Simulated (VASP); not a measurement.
VASP runs on W (bcc) share one base input (PBE GGA, plane waves, VASP's PBE PAW potentials (set 64)) and change the settings named in each case.

### INCAR
```
ALGO = Normal
EDIFF = 1E-7
ENCUT = 550
GGA = PE
ISIF = 2
ISMEAR = 1
LASPH = .True.
LCHARG = .False.
LMAXMIX = 6
LREAL = .False.
LWAVE = .False.
NELM = 100
PREC = Accurate
SIGMA = 0.1
SYSTEM = W
```

POSCAR:
```
W
3.160
 -0.5000000000   0.5000000000   0.5000000000
  0.5000000000  -0.5000000000   0.5000000000
  0.5000000000   0.5000000000  -0.5000000000
W
1
Cartesian
  0.0000000000   0.0000000000   0.0000000000
```

KPOINTS:
```
Automatic mesh
0
Gamma
14 14 14
0 0 0
```

POTCAR, in this order: W_sv (PBE.64 set). Program: vasp_std.

```json
[
 {"change": "base run", "E (eV/atom)": "-12.9364", "P (GPa)": "8.30", "electronic steps": "13"},
 {"change": "NBANDS = 8, NEDOS = 601", "E (eV/atom)": "-12.9353", "P (GPa)": "8.41", "electronic steps": "14"},
 {"change": "NBANDS = 9, NEDOS = 601", "E (eV/atom)": "-12.9364", "P (GPa)": "8.30", "electronic steps": "13"},
 {"change": "NBANDS = 11, NEDOS = 601", "E (eV/atom)": "-12.9364", "P (GPa)": "8.30", "electronic steps": "13"},
 {"change": "NBANDS = 15, NEDOS = 601", "E (eV/atom)": "-12.9364", "P (GPa)": "8.30", "electronic steps": "13"},
 {"change": "NBANDS = 23, NEDOS = 601", "E (eV/atom)": "-12.9364", "P (GPa)": "8.30", "electronic steps": "13"},
 {"change": "NBANDS = 39, NEDOS = 601", "E (eV/atom)": "-12.9364", "P (GPa)": "8.30", "electronic steps": "13"},
 {"change": "NBANDS = 71, NEDOS = 601", "E (eV/atom)": "-12.9364", "P (GPa)": "8.30", "electronic steps": "13"},
 {"change": "NBANDS = 135, NEDOS = 601", "E (eV/atom)": "-12.9364", "P (GPa)": "8.30", "electronic steps": "13"}
]
```

The compound is W in the bcc structure. The cell was not relaxed at this level.
